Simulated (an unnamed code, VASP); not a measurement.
# Cross-check of BP (zigzag BP ribbon N=3 bare edges) between VASP and the unnamed code, part 2 of 2

One calculation is typed for both programs; each brings its own data sets. How far apart do they land? Of the first pair: The structure shown is the start of the unnamed-code relaxation below; VASP solves that cell, so the two are compared at the walk's first step.

VASP 6.6.1 and the unnamed code.

So far: The structure; the unnamed code: relaxation, PBE.

## Step 3: VASP: single point, PBE, start cell, pair 1

Level of this step: PBE, spin-polarised from a ferromagnetic start; plane waves and PAW (B, P) (VASP).

The same cell, functional, mesh and smearing now go to VASP, with its own data sets.

Lines of VASP's logs that name or quote its potential files are left out.

Input file INCAR:

```
SYSTEM = BP
PREC = Accurate
ENCUT = 420
EDIFF = 1E-06
NELM = 200
ISMEAR = -1
SIGMA = 0.05
LREAL = .FALSE.
ALGO = Normal
GGA = PE
NBANDS = 22
ISPIN = 2
MAGMOM = 0.28 -0.01 0.03 -0.01 0 -0.03
LORBIT = 11
LWAVE = .FALSE.
LCHARG = .FALSE.
ISIF = 2
LASPH = .TRUE.
GGA_COMPAT = .FALSE.
KPAR = 2
```

Input file POSCAR:

```
BP
1.0
   13.5100000000      0.0000000000      0.0000000000
    0.0000000000      7.0000000000      0.0000000000
    0.0000000000      0.0000000000      3.2216150000
B P
3 3
Direct
    0.2590673575      0.5000000000      0.0000000000
    0.6720947446      0.5000000000      0.0000000000
    0.4655810511      0.5000000000      0.4999998448
    0.5344189489      0.5000000000      0.0000000000
    0.3279052554      0.5000000000      0.4999998448
    0.7409326425      0.5000000000      0.4999998448
```

Input file KPOINTS:

```
Automatic mesh
0
Gamma
1 1 25
0 0 0
```

Potentials, in the order of the species: B and P (PBE family, release 64).

On the command line:

```sh
$ mpirun -np 2 vasp_std
```

Numbers of over 12 decimals in the logs are rounded to 6 here.

Output:

```text
[banner, memory and clock lines left out]
running    2 mpi-ranks, on    1 nodes
 distrk:  each k-point on    1 cores,    2 groups
 distr:  one band on    1 cores,    1 groups

 POSCAR found type information on POSCAR B P
 POSCAR found :  2 types and       6 ions
 LDA part: xc-table for (Slater+PW92), standard interpolation
 POSCAR, INCAR and KPOINTS ok, starting setup
 FFT: planning ... GRIDC
 FFT: planning ... GRID_SOFT
 FFT: planning ... GRID
 WAVECAR not read
 entering main loop
       N       E                     dE             d eps       ncg     rms          rms(c)
DAV:   1     0.115929238667E+03    0.11593E+03   -0.71170E+03  1144   0.656E+02
DAV:   2    -0.211532610449E+02   -0.13708E+03   -0.13297E+03  1600   0.145E+02
DAV:   3    -0.346314908898E+02   -0.13478E+02   -0.13333E+02  1438   0.504E+01
DAV:   4    -0.349460041139E+02   -0.31451E+00   -0.31392E+00  1662   0.899E+00
DAV:   5    -0.349528749503E+02   -0.68708E-02   -0.68701E-02  1758   0.119E+00    0.121E+01
DAV:   6    -0.331244103436E+02    0.18285E+01   -0.72876E+00  1478   0.101E+01    0.666E+00
DAV:   7    -0.322137465697E+02    0.91066E+00   -0.55208E+00  1290   0.921E+00    0.348E+00
DAV:   8    -0.324730097504E+02   -0.25926E+00   -0.10955E+00  1264   0.450E+00    0.113E+00
DAV:   9    -0.326027434370E+02   -0.12973E+00   -0.17451E-01  1292   0.159E+00    0.633E-01
DAV:  10    -0.326329941766E+02   -0.30251E-01   -0.17687E-02  1394   0.612E-01    0.385E-01
DAV:  11    -0.326691087855E+02   -0.36115E-01   -0.16532E-02  1290   0.488E-01    0.191E-01
DAV:  12    -0.326885557633E+02   -0.19447E-01   -0.21226E-02  1298   0.401E-01    0.915E-02
DAV:  13    -0.326896971182E+02   -0.11414E-02   -0.11637E-03  1288   0.151E-01    0.654E-02
DAV:  14    -0.326903031874E+02   -0.60607E-03   -0.84913E-04  1210   0.145E-01    0.261E-02
DAV:  15    -0.326904228545E+02   -0.11967E-03   -0.16881E-04  1360   0.601E-02    0.193E-02
DAV:  16    -0.326905934651E+02   -0.17061E-03   -0.33634E-05  1378   0.241E-02    0.116E-02
DAV:  17    -0.326907981238E+02   -0.20466E-03   -0.21367E-05  1320   0.165E-02    0.477E-03
DAV:  18    -0.326909829079E+02   -0.18478E-03   -0.15663E-05  1192   0.122E-02    0.299E-03
DAV:  19    -0.326910905068E+02   -0.10760E-03   -0.17484E-05  1236   0.115E-02    0.208E-03
DAV:  20    -0.326911115565E+02   -0.21050E-04   -0.25892E-06  1258   0.525E-03    0.124E-03
DAV:  21    -0.326911220398E+02   -0.10483E-04   -0.87268E-07  1060   0.284E-03    0.528E-04
DAV:  22    -0.326911258349E+02   -0.37951E-05   -0.31947E-07  1128   0.169E-03    0.508E-04
DAV:  23    -0.326911271940E+02   -0.13591E-05   -0.12270E-07  1028   0.106E-03    0.258E-04
DAV:  24    -0.326911275604E+02   -0.36644E-06   -0.41524E-08  1082   0.615E-04
   1 F= -.32691128E+02 E0= -.32686025E+02  d E =-.102061E-01  mag=     0.6705
```

From OUTCAR (step 3):

```text
ion  position               nearest neighbor table
   1  0.259  0.500  0.000-   5 1.86   5 1.86
   2  0.672  0.500  0.000-   6 1.86   4 1.86   6 1.86
   3  0.466  0.500  0.500-   4 1.86   5 1.86   4 1.86
   4  0.534  0.500  0.000-   3 1.86   2 1.86   3 1.86
   5  0.328  0.500  0.500-   1 1.86   3 1.86   1 1.86
   6  0.741  0.500  0.500-   2 1.86   2 1.86

  LATTYP: Found a simple orthorhombic cell.
 ALAT       =     3.2216150000
 B/A-ratio  =     2.1728232579
 C/A-ratio  =     4.1935488877

 Subroutine GETGRP returns: Found  4 space group operations
 (whereof  4 operations were pure point group operations)

The static configuration has the point symmetry C_2v.

 Found     13 irreducible k-points:

   k-points           NKPTS =     13   k-points in BZ     NKDIM =     13   number of bands    NBANDS=     22

   dimension x,y,z NGX =    90 NGY =   48 NGZ =   24
   dimension x,y,z NGXF=   180 NGYF=   96 NGZF=   48

   ENCUT  =  420.0 eV  30.87 Ry    5.56 a.u.  22.58 11.70  5.38*2*pi/ulx,y,z

   NELECT =      24.0000    total number of electrons

 k-points in reciprocal lattice and weights: Automatic mesh
   0.00000000  0.00000000  0.00000000       0.040
   0.00000000  0.00000000  0.04000000       0.080
   0.00000000  0.00000000  0.08000000       0.080
   0.00000000  0.00000000  0.12000000       0.080
   0.00000000  0.00000000  0.16000000       0.080
   0.00000000  0.00000000  0.20000000       0.080
   0.00000000  0.00000000  0.24000000       0.080
   0.00000000  0.00000000  0.28000000       0.080
   0.00000000  0.00000000  0.32000000       0.080
   0.00000000  0.00000000  0.36000000       0.080
   0.00000000  0.00000000  0.40000000       0.080
   0.00000000  0.00000000  0.44000000       0.080
   0.00000000  0.00000000  0.48000000       0.080

 average (electrostatic) potential at core
       1 -35.4668       2 -34.4394       3 -34.9923       4 -90.8383       5 -90.9461
       6 -90.2406

 E-fermi :  -2.6760

 spin component 1
 k-point     1 :       0.0000    0.0000    0.0000
  band No.  band energies     occupation
    ...
      8      -5.2036      1.00000
      9      -4.9935      1.00000
     10      -4.2090      1.00000
     11      -3.9919      1.00000
     12      -3.2108      0.99998
     13      -2.3407      0.00122
     14       0.0115      0.00000
     15       0.6474      0.00000
     16       1.1916      0.00000
     17       1.5746      0.00000
    ...

 k-point     2 :       0.0000    0.0000    0.0400
  band No.  band energies     occupation
    ...
      8      -5.1843      1.00000
      9      -5.0925      1.00000
     10      -4.3106      1.00000
     11      -3.9720      1.00000
     12      -3.1958      0.99997
     13      -2.3544      0.00160
     14       0.0061      0.00000
     15       0.7811      0.00000
     16       1.2142      0.00000
     17       1.6876      0.00000
    ...

 k-point     3 :       0.0000    0.0000    0.0800
  band No.  band energies     occupation
    ...
      8      -5.3570      1.00000
      9      -5.1265      1.00000
     10      -4.5908      1.00000
     11      -3.9125      1.00000
     12      -3.1572      0.99993
     13      -2.4028      0.00422
     14      -0.0129      0.00000
     15       1.1530      0.00000
     16       1.2826      0.00000
     17       1.9801      0.00000
    ...

 k-point     4 :       0.0000    0.0000    0.1200
  band No.  band energies     occupation
    ...
      8      -5.7065      1.00000
      9      -5.0306      1.00000
     10      -4.9935      1.00000
     11      -3.8137      1.00000
     12      -3.1051      0.99981
     13      -2.4980      0.02762
     14      -0.0537      0.00000
     15       1.3872      0.00000
     16       1.7001      0.00000
     17       2.0927      0.00000
    ...

 k-point     5 :       0.0000    0.0000    0.1600
  band No.  band energies     occupation
    ...
      8      -5.9091      1.00000
      9      -5.4505      1.00000
     10      -4.8974      1.00000
     11      -3.6762      1.00000
     12      -3.0476      0.99941
     13      -2.6426      0.33860
     14      -0.1293      0.00000
     15       1.5378      0.00000
     16       1.9339      0.00000
     17       2.2522      0.00000
    ...

 k-point     6 :       0.0000    0.0000    0.2000
  band No.  band energies     occupation
    ...
      9      -5.7362      1.00000
     10      -4.7283      1.00000
     11      -3.5010      1.00000
     12      -2.9950      0.99831
     13      -2.8247      0.95133
     14      -0.2555      0.00000
     15       1.6890      0.00000
     16       1.7270      0.00000
     17       2.2912      0.00000
     18       2.5460      0.00000
    ...

  Total        1.4535026      0.5114543     -2.8551075      0.0000000      0.0000000      0.0000000
  in kB        7.6436252      2.6896165    -15.0143321      0.0000000      0.0000000      0.0000000
  external PRESSURE =      -1.5603635 kB  Pullay stress =       0.0000000 kB

  energy-cutoff  :      420.00
  volume of cell :      304.67
      direct lattice vectors                 reciprocal lattice vectors
    13.510000000  0.000000000  0.000000000     0.074019245  0.000000000  0.000000000
     0.000000000  7.000000000  0.000000000     0.000000000  0.142857143  0.000000000
     0.000000000  0.000000000  3.221615000     0.000000000  0.000000000  0.310403323

 POSITION                                       TOTAL-FORCE (eV/Angst)
 -----------------------------------------------------------------------------------
      3.50000      3.50000      0.00000         1.037357      0.000000      0.000000
      9.08000      3.50000      0.00000        -0.453212      0.000000      0.000000
      6.29000      3.50000      1.61081         0.389988      0.000000      0.000000
      7.22000      3.50000      0.00000        -0.391342      0.000000      0.000000
      4.43000      3.50000      1.61081        -1.451962      0.000000      0.000000
     10.01000      3.50000      1.61081         0.869170      0.000000      0.000000
 -----------------------------------------------------------------------------------
    total drift:                               -0.000092      0.000000      0.000175

  FREE ENERGIE OF THE ION-ELECTRON SYSTEM (eV)
  ---------------------------------------------------
  free  energy   TOTEN  =       -32.6911275604 eV

  energy  without entropy=      -32.6809214933  energy(sigma->0) =      -32.68602453

 total charge
# of ion       s       p       d       tot
------------------------------------------
    1        0.719   1.012   0.000   1.731
    2        0.711   1.227   0.000   1.939
    3        0.708   1.225   0.000   1.934
    4        1.005   1.590   0.000   2.595
    5        0.994   1.604   0.000   2.598
    6        1.066   1.453   0.000   2.520
--------------------------------------------------
tot          5.204   8.112   0.000  13.316

 magnetization (x)
# of ion       s       p       d       tot
------------------------------------------
    1        0.105   0.281   0.000   0.386
    2       -0.003  -0.015   0.000  -0.017
    3        0.011   0.023   0.000   0.034
    4       -0.001  -0.021   0.000  -0.022
    5        0.004  -0.015   0.000  -0.011
    6       -0.004  -0.065   0.000  -0.069
--------------------------------------------------
tot          0.111   0.189   0.000   0.301

[... 6 further parts left out ...]
```

## Step 4: Side by side

Known differences besides the potentials themselves: VASP starts from the moments at which the unnamed code ended. Total energies have different zeros and are not compared.

Forces (eV/Å; atoms numbered as in POSCAR):

```
atom       unnamed x, y, z          VASP x, y, z
  B1   1.022, 0.000, 0.000   1.037, 0.000, 0.000
  B2  -0.454, 0.000, 0.000  -0.453, 0.000, 0.000
  B3   0.390, 0.000, 0.000   0.390, 0.000, 0.000
  P4  -0.389, 0.000, 0.000  -0.391, 0.000, 0.000
  P5  -1.452, 0.000, 0.000  -1.452, 0.000, 0.000
  P6   0.884, 0.000, 0.000   0.869, 0.000, 0.000
```

The forces differ by 5.1 meV/Å r.m.s., which is 1.0 % of the r.m.s. force of 0.497 eV/Å (both taken over all components). Moments aren't recorded for both runs of this pair, so they may hold unlike magnetic states.

## Step 5: unnamed code: relaxation, PBE

This run makes the geometry at which the two programs are then compared. The cell compared in this pair holds 301.70 Å³, against 304.67 Å³ for the pair before.

The structure compared here is the end of the unnamed-code relaxation.

This is the run of step 2 again, met here at its other cell.

## Step 6: VASP: single point, PBE, cell relaxed in part, pair 2

The same cell, functional, mesh and smearing now go to VASP, with its own data sets.

INCAR, as its differences from that of step 3:

```diff
@@ -2,3 +2,3 @@
 PREC = Accurate
-ENCUT = 420
+ENCUT = 500
 EDIFF = 1E-06
```

Input file POSCAR:

```
BP
1.0
   13.5100000000      0.0000000000      0.0000000000
    0.0000000000      7.0000000000      0.0000000000
    0.0000000000      0.0000000000      3.1902748665
B P
3 3
Direct
    0.2608795363      0.5000000000      0.0000000000
    0.6720486148      0.5000000000      0.0000000000
    0.4638757748      0.5000000000      0.5000000000
    0.5330476960      0.5000000000      0.0000000000
    0.3234649564      0.5000000000      0.5000000000
    0.7466834217      0.5000000000      0.5000000000
```

KPOINTS is that of step 3.

On the command line:

```sh
$ mpirun -np 2 vasp_std
```

Output:

```text
[... set-up lines as in an earlier step ...]
 entering main loop
       N       E                     dE             d eps       ncg     rms          rms(c)
DAV:   1     0.129644448810E+03    0.12964E+03   -0.77615E+03  1144   0.753E+02
DAV:   2    -0.188425708854E+02   -0.14849E+03   -0.14376E+03  1672   0.149E+02
DAV:   3    -0.347261396064E+02   -0.15884E+02   -0.15704E+02  1454   0.545E+01
DAV:   4    -0.350923851484E+02   -0.36625E+00   -0.36524E+00  1566   0.981E+00
[...]
DAV:  20    -0.327968260901E+02   -0.94095E-05   -0.16313E-06  1226   0.477E-03    0.839E-04
DAV:  21    -0.327968277482E+02   -0.16580E-05   -0.29108E-07  1196   0.227E-03    0.387E-04
DAV:  22    -0.327968284123E+02   -0.66411E-06   -0.78572E-08  1116   0.123E-03
   1 F= -.32796828E+02 E0= -.32791432E+02  d E =-.107930E-01  mag=     0.6893
```

OUTCAR, selected parts (step 6):

```text
  Total       -0.0401199      0.5012173     -0.1353963      0.0000000      0.0000000      0.0000000
  in kB       -0.2130539      2.6616758     -0.7190113      0.0000000      0.0000000      0.0000000
  external PRESSURE =       0.5765369 kB  Pullay stress =       0.0000000 kB

 POSITION                                       TOTAL-FORCE (eV/Angst)
 -----------------------------------------------------------------------------------
      3.52448      3.50000      0.00000         0.019163      0.000000      0.000000
      9.07938      3.50000      0.00000         0.007008      0.000000      0.000000
      6.26696      3.50000      1.59514         0.009461      0.000000      0.000000
      7.20147      3.50000      0.00000        -0.012321      0.000000      0.000000
      4.37001      3.50000      1.59514        -0.012393      0.000000      0.000000
     10.08769      3.50000      1.59514        -0.010917      0.000000      0.000000
 -----------------------------------------------------------------------------------
    total drift:                               -0.000106      0.000000      0.000001

  FREE ENERGIE OF THE ION-ELECTRON SYSTEM (eV)
  ---------------------------------------------------
  free  energy   TOTEN  =       -32.7968284123 eV

  energy  without entropy=      -32.7860353972  energy(sigma->0) =      -32.79143190

 magnetization (x)
# of ion       s       p       d       tot
------------------------------------------
    1        0.089   0.279   0.000   0.368
    2       -0.001  -0.012   0.000  -0.013
    3        0.011   0.023   0.000   0.034
    4        0.000  -0.015   0.000  -0.014
    5        0.001  -0.022   0.000  -0.021
    6       -0.003  -0.041   0.000  -0.043
--------------------------------------------------
tot          0.098   0.213   0.000   0.312

[... 1 part as in an earlier step ...]

[... 2 further parts left out ...]
[key lines of the parts left out:]
E-fermi :  -2.6615
```

## Step 7: Differences

What differs besides the data sets and the points named for the pairs above, as far as they apply: the cutoff is 420 eV in the unnamed code and 500 eV in VASP; the unnamed code's pressure holds a Pulay correction, VASP's none; site moments are counted in spheres of each program's own size. Total energies have different zeros and are not compared.

The two programs side by side:

```
         quantity  unnamed  VASP  difference
   pressure (GPa)    0.11  0.06       +0.05
total moment (μB)    0.69  0.69        0.00
moment on B1 (μB)    0.28  0.37       -0.09
```

The largest component of a force difference here is 20 meV/Å.

## Step 8: Summary of results

- r.m.s. force difference (single point, PBE, start cell, pair 1): 1.0 % of the r.m.s. force
- difference in total moment (single point, PBE, cell relaxed in part, pair 2): -0.0022 μB
- r.m.s. force difference (single point, PBE, cell relaxed in part, pair 2): 6.0 meV/Å

What this shows: The r.m.s. force difference is 6.0 meV/Å (single point, PBE, cell relaxed in part, pair 2), within the 12 meV/Å picked in this series as the mark of a large difference. Such differences can come from data sets, numerical settings and the points named under the comparisons, not from the functional's error against experiment.

[Lines on the potential files, build, host, timing and source positions are cut from VASP's logs without a mark.]

[Logs are printed without paths, hosts, clocks, repeated set-up lines and the standing remarks that a program may print on its own settings, such as how far it seeks lower states.]

[Hosts, paths, dates, database ids (printed as entryN), source tags and the programs' standing remarks are cut or masked in the printed files.]

[VASP runs that did not converge can be left out without a line of their own.]
